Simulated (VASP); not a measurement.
Level of theory: PBEsol GGA, VASP's PBE PAW potentials (set 64) (plane waves; VASP).

Input for VASP

File POSCAR:
```
ZrS2
1
    3.6306303613    -0.0000000000     0.0000000000
   -1.8153151806     3.1442181463     0.0000000000
    0.0000000000     0.0000000000     5.8427645456
Zr S
1 2
Direct
  0.0000000000   0.0000000000   0.0000000000
  0.3333330000   0.6666670000   0.2500000000
  0.6666670000   0.3333330000   0.7500000000
```

**INCAR**
```
! general
SYSTEM   =  ZrS2
PREC     =  Normal
ENCUT    =  400
LREAL    =  .False.
LASPH    =  .True.

! electronic loop
EDIFF    =  1E-5
NELM     =  100
NELMIN   =  4
ALGO     =  Fast
LMAXMIX  =  4

! smearing
ISMEAR   =  0
SIGMA    =  0.05

! functional
GGA      =  PS

! ions
IBRION   =  2
NSW      =  20
ISIF     =  2
EDIFFG   =  -0.03

! output
LWAVE    =  .False.
LCHARG   =  .False.
```

### KPOINTS
```
kpoints
0
Gamma
 9 9 5
0 0 0
```

POTCAR, in this order: Zr_sv S (PBE.64 set). Program: vasp_std.

What VASP printed:

File OSZICAR:
```
       N       E                     dE             d eps       ncg     rms          rms(c)
DAV:   1     0.150326566438E+03    0.15033E+03   -0.10767E+04  1600   0.115E+03
DAV:   2    -0.164642661005E+02   -0.16679E+03   -0.16384E+03  2128   0.290E+02
DAV:   3    -0.243251433711E+02   -0.78609E+01   -0.78498E+01  2792   0.603E+01
DAV:   4    -0.245021663625E+02   -0.17702E+00   -0.17700E+00  2240   0.765E+00
DAV:   5    -0.245054461878E+02   -0.32798E-02   -0.32798E-02  2592   0.919E-01    0.175E+01
RMM:   6    -0.225493893390E+02    0.19561E+01   -0.45789E+00  1728   0.122E+01    0.811E+00
RMM:   7    -0.225709157978E+02   -0.21526E-01   -0.23312E+00  1953   0.728E+00    0.332E+00
RMM:   8    -0.225761049181E+02   -0.51891E-02   -0.52301E-01  1820   0.476E+00    0.153E+00
RMM:   9    -0.225601517841E+02    0.15953E-01   -0.29661E-01  1964   0.317E+00    0.811E-01
RMM:  10    -0.225553617897E+02    0.47900E-02   -0.69786E-02  2125   0.157E+00    0.405E-01
RMM:  11    -0.225578235105E+02   -0.24617E-02   -0.30870E-02  2356   0.724E-01    0.376E-01
RMM:  12    -0.225598315878E+02   -0.20081E-02   -0.10109E-02  2343   0.456E-01    0.608E-01
RMM:  13    -0.225574637061E+02    0.23679E-02   -0.83493E-03  1992   0.748E-01    0.919E-02
RMM:  14    -0.225576533033E+02   -0.18960E-03   -0.21659E-03  2259   0.341E-01    0.333E-02
RMM:  15    -0.225577017002E+02   -0.48397E-04   -0.48799E-04  2270   0.127E-01    0.414E-02
RMM:  16    -0.225577501406E+02   -0.48440E-04   -0.17442E-04  1956   0.731E-02    0.611E-02
RMM:  17    -0.225577109295E+02    0.39211E-04   -0.14791E-04  1983   0.881E-02    0.180E-02
RMM:  18    -0.225577131705E+02   -0.22410E-05   -0.10434E-04  1862   0.641E-02    0.315E-02
RMM:  19    -0.225577154508E+02   -0.22803E-05   -0.19725E-05  1325   0.313E-02
   1 F= -.22557715E+02 E0= -.22557715E+02  d E =-.225577E+02
       N       E                     dE             d eps       ncg     rms          rms(c)
DAV:   1    -0.225582595074E+02   -0.54634E-03   -0.49038E-02  2072   0.105E+00    0.132E-01
RMM:   2    -0.225583240007E+02   -0.64493E-04   -0.12158E-03  1595   0.210E-01    0.551E-02
RMM:   3    -0.225583410731E+02   -0.17072E-04   -0.20094E-04  1658   0.868E-02    0.378E-02
RMM:   4    -0.225583439669E+02   -0.28938E-05   -0.36714E-05  1412   0.347E-02
   2 F= -.22558344E+02 E0= -.22558344E+02  d E =-.628516E-03
       N       E                     dE             d eps       ncg     rms          rms(c)
DAV:   1    -0.225584171655E+02   -0.76092E-04   -0.28280E-02  1808   0.797E-01    0.122E-01
RMM:   2    -0.225584758075E+02   -0.58642E-04   -0.80374E-04  1446   0.178E-01    0.452E-02
RMM:   3    -0.225584883871E+02   -0.12580E-04   -0.14912E-04  1625   0.763E-02    0.318E-02
RMM:   4    -0.225584898392E+02   -0.14521E-05   -0.24523E-05  1260   0.296E-02
   3 F= -.22558490E+02 E0= -.22558490E+02  d E =-.774388E-03
```

File OUTCAR:
```
------------------------ aborting loop because EDIFF is reached ----------------------------------------
  FORCE on cell =-STRESS in cart. coord.  units (eV):
  Direction    XX          YY          ZZ          XY          YZ          ZX
  --------------------------------------------------------------------------------------
  Total       -0.0682403     -0.0682403      0.0413965     -0.0000000      0.0000000     -0.0000000
  in kB       -1.6392251     -1.6392251      0.9944005     -0.0000000      0.0000000     -0.0000000
  external PRESSURE =      -0.7613499 kB  Pullay stress =       0.0000000 kB
  volume of cell :       66.70
      direct lattice vectors                 reciprocal lattice vectors
     3.630630361  0.000000000  0.000000000     0.275434264  0.159022045  0.000000000
    -1.815315181  3.144218146  0.000000000     0.000000000  0.318044090  0.000000000
     0.000000000  0.000000000  5.842764546     0.000000000  0.000000000  0.171151857
 POSITION                                       TOTAL-FORCE (eV/Angst)
 -----------------------------------------------------------------------------------
      0.00000      0.00000      0.00000         0.000000      0.000000      0.000000
     -0.00000      2.09615      1.45253         0.000000     -0.000000      0.000261
      1.81532      1.04807      4.39023        -0.000000      0.000000     -0.000261
 -----------------------------------------------------------------------------------
    total drift:                                0.000000      0.000000      0.000000
  FREE ENERGIE OF THE ION-ELECTRON SYSTEM (eV)
  ---------------------------------------------------
  free  energy   TOTEN  =       -22.5584898392 eV

  energy  without entropy=      -22.5584898392  energy(sigma->0) =      -22.55848984

 reached required accuracy - stopping structural energy minimisation
```
(Selected blocks of OUTCAR.)

**CONTCAR**
```
ZrS2
   1.00000000000000
     3.6306303613000002    0.0000000000000000    0.0000000000000000
    -1.8153151806000001    3.1442181463000001    0.0000000000000000
     0.0000000000000000    0.0000000000000000    5.8427645455999997
  Zr              S
     1     2
Direct
     0.0000000000000000    0.0000000000000000    0.0000000000000000
     0.3333330000000032    0.6666669999999968    0.2486039669912168
     0.6666669999999968    0.3333330000000032    0.7513960330087832
```

**OUTCAR**
```
 val. band max:        4.8332674015   @ k =   0.1111   0.0000   0.0000

 cond. band min:       5.6146575585   @ k =   0.0000   0.4444   0.4000


 Fermi energy:         5.1844292670

 k-point     1 :       0.0000    0.0000    0.0000
  band No.  band energies     occupation
      1     -44.0036      2.00000
      2     -22.1244      2.00000
      3     -21.9537      2.00000
      4     -21.9537      2.00000
      5      -8.0132      2.00000
      6      -6.4386      2.00000
      7       0.1742      2.00000
      8       1.9687      2.00000
      9       1.9687      2.00000
     10       4.7326      2.00000
     11       4.7326      2.00000
     12       4.8304      2.00000
     13       6.3318      0.00000
     14       6.3318      0.00000
     15       7.0534      0.00000
     16       9.7254      0.00000

 k-point     2 :       0.1111    0.0000    0.0000
  band No.  band energies     occupation
      1     -44.0010      2.00000
      2     -22.1166      2.00000
      3     -21.9896      2.00000
      4     -21.9613      2.00000
      5      -7.8786      2.00000
      6      -6.4732      2.00000
      7       0.3551      2.00000
      8       1.8337      2.00000
      9       2.0484      2.00000
     10       3.9032      2.00000
     11       4.3706      2.00000
     12       4.8333      2.00000
     13       6.4093      0.00000
     14       6.7467      0.00000
     15       7.2030      0.00000
     16       9.3909      0.00000

 k-point     3 :       0.2222   -0.0000    0.0000
  band No.  band energies     occupation
      1     -43.9943      2.00000
      2     -22.0983      2.00000
      3     -22.0781      2.00000
      4     -21.9806      2.00000
      5      -7.5240      2.00000
      6      -6.5558      2.00000
      7       0.8347      2.00000
      8       1.6500      2.00000
      9       2.2177      2.00000
     10       2.5165      2.00000
     11       3.8567      2.00000
     12       4.4791      2.00000
     13       6.2127      0.00000
...
```

Without a dispersion term in the relaxation, distances and binding between the weakly bound layers, chains or molecules are unreliable, and so is what depends on them.

The compound is ZrS2 in the 1T layered structure. This run relaxes the ions in a fixed cell. Symmetry was kept, so distortions that lower it aren't found.
